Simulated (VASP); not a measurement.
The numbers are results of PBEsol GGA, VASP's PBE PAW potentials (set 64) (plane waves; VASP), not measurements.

VASP ran on this input.

INCAR:
```
SYSTEM = Hf
PREC = Accurate; ENCUT = 400; LREAL = .FALSE.
LASPH = .TRUE.; ICHARG = 11
EDIFF = 1E-7; NELM = 100; ALGO = Normal
LMAXMIX = 6
ISMEAR = 0; SIGMA = 0.05
GGA = PS
LWAVE = .FALSE.; LCHARG = .FALSE.; LORBIT = 11
```

File KPOINTS:
```
k-points along high-symmetry lines
10
Line-mode
Reciprocal
  0.000000   0.000000   0.000000 ! GAMMA
  0.000000   0.500000   0.000000 ! M

  0.000000   0.500000   0.000000 ! M
 -0.333333   0.666667   0.000000 ! K

 -0.333333   0.666667   0.000000 ! K
  0.000000   0.000000   0.000000 ! GAMMA

  0.000000   0.000000   0.000000 ! GAMMA
  0.000000   0.000000   0.500000 ! A

  0.000000   0.000000   0.500000 ! A
  0.000000   0.500000   0.500000 ! L

  0.000000   0.500000   0.500000 ! L
 -0.333333   0.666667   0.500000 ! H

 -0.333333   0.666667   0.500000 ! H
  0.000000   0.000000   0.500000 ! A

  0.000000   0.500000   0.500000 ! L
  0.000000   0.500000   0.000000 ! M

 -0.333333   0.666667   0.500000 ! H
 -0.333333   0.666667   0.000000 ! K
```

**POSCAR**
```
Hf
1
    1.5785036758    -2.7340485295     0.0000000000
    1.5785036758     2.7340485295    -0.0000000000
    0.0000000000     0.0000000000     4.9915691221
Hf
2
Direct
  0.3333330000   0.6666670000   0.2500000000
  0.6666670000   0.3333330000   0.7500000000
```

POTCAR, in this order: Hf_pv (PBE.64 set). Program: vasp_std. Read from the step before: CHGCAR.

The resulting files:

OUTCAR:
```
 ion  position               nearest neighbor table
   1  0.333  0.667  0.250-   2 3.09   2 3.09   2 3.09   2 3.09   2 3.09   2 3.09
   2  0.667  0.333  0.750-   1 3.09   1 3.09   1 3.09   1 3.09   1 3.09   1 3.09
  LATTYP: Found a hexagonal cell.
 ALAT       =     3.1570073196
 C/A-ratio  =     1.5811078711
 Subroutine PRICEL returns:
 Original cell was already a primitive cell.
 Subroutine GETGRP returns: Found 24 space group operations
The static configuration has the point symmetry D_3d.
 The point group associated with its full space group is D_6h.
The dynamic configuration has the point symmetry D_3d.
 Subroutine INISYM returns: Found 24 space group operations
   k-points           NKPTS =     90   k-points in BZ     NKDIM =     90   number of bands    NBANDS=     14
   number of dos      NEDOS =    301   number of ions     NIONS =      2
   total plane-waves  NPLWV =  20736
   dimension x,y,z NGX =    24 NGY =   24 NGZ =   36
   dimension x,y,z NGXF=    48 NGYF=   48 NGZF=   72
   ions per type =               2
   PREC   = accura    normal or accurate (medium, high low for compatibility)
   ISTART =      0    job   : 0-new  1-cont  2-samecut
   ICHARG =     11    charge: 1-file 2-atom 10-const
   ISPIN  =      1    spin polarized calculation?
   LNONCOLLINEAR =      F non collinear calculations
   LSORBIT =      F    spin-orbit coupling
...
```

**OSZICAR**
```
       N       E                     dE             d eps       ncg     rms          rms(c)
DAV:   1     0.413371160996E+02    0.41337E+02   -0.10452E+04  2584   0.112E+03
DAV:   2    -0.192242001699E+02   -0.60561E+02   -0.59297E+02  3198   0.241E+02
DAV:   3    -0.210001093286E+02   -0.17759E+01   -0.17121E+01  3392   0.287E+01
DAV:   4    -0.210177342329E+02   -0.17625E-01   -0.17613E-01  2996   0.356E+00
DAV:   5    -0.210180461822E+02   -0.31195E-03   -0.31192E-03  3448   0.367E-01
DAV:   6    -0.210180527489E+02   -0.65667E-05   -0.65667E-05  3104   0.491E-02
DAV:   7    -0.210180530293E+02   -0.28044E-06   -0.28043E-06  3272   0.722E-03
DAV:   8    -0.210180530428E+02   -0.13461E-07   -0.13068E-07  2670   0.135E-03
   1 F= -.21018053E+02 E0= -.21016288E+02  d E =-.353105E-02
```

File OUTCAR:
```
 val. band max:        5.1430480106   @ k =  -0.3333   0.6667   0.2222

 cond. band min:       5.1601421706   @ k =   0.0000   0.0000   0.5000



 k-point     1 :       0.0000    0.0000    0.0000
  band No.  band energies     occupation
      1     -25.9871      2.00000
      2     -25.1370      2.00000
      3     -25.1370      2.00000
      4     -24.9951      2.00000
      5     -24.9914      2.00000
      6     -24.9914      2.00000
      7      -2.4938      2.00000
      8       1.1891      2.00000
      9       5.8367      0.00000
     10       6.1964      0.00000
     11       6.1964      0.00000
     12       6.4954      0.00000
     13       7.0612      0.00000
     14       7.0612      0.00000

 k-point     2 :       0.0000    0.0556    0.0000
  band No.  band energies     occupation
      1     -25.9779      2.00000
      2     -25.1568      2.00000
      3     -25.1436      2.00000
      4     -25.0124      2.00000
      5     -24.9993      2.00000
      6     -24.9940      2.00000
      7      -2.3954      2.00000
      8       1.2865      2.00000
      9       5.6946      0.00000
     10       5.8994      0.00000
     11       6.2889      0.00000
     12       6.7314      0.00000
     13       6.9534      0.00000
     14       7.1491      0.00000

 k-point     3 :       0.0000    0.1111    0.0000
  band No.  band energies     occupation
      1     -25.9510      2.00000
      2     -25.2137      2.00000
      3     -25.1625      2.00000
      4     -25.0720      2.00000
      5     -25.0119      2.00000
      6     -25.0016      2.00000
      7      -2.1068      2.00000
      8       1.5655      2.00000
      9       5.3103      0.00000
     10       5.4343      0.00000
     11       6.5641      0.00000
     12       6.6426      0.00000
     13       7.0889      0.00000
     14       7.2843      0.00000

 k-point     4 :       0.0000    0.1667    0.0000
  band No.  band energies     occupation
      1     -25.9079      2.00000
...
```

The density is held fixed in this step, so its total energy and stress have no physical meaning. Unless said otherwise, spin-orbit coupling is left out, though it shifts the bands of the heavy elements here.

The crystal is Hf in the hcp structure, a metal: bands cross the Fermi level, so "val. band max" and "cond. band min" are only the highest filled and lowest empty levels at the sampled k-points, not the edges of a gap. The occupations come from the k-points of the path, not from a uniform mesh, so they don't give a reliable Fermi level. It was relaxed first.
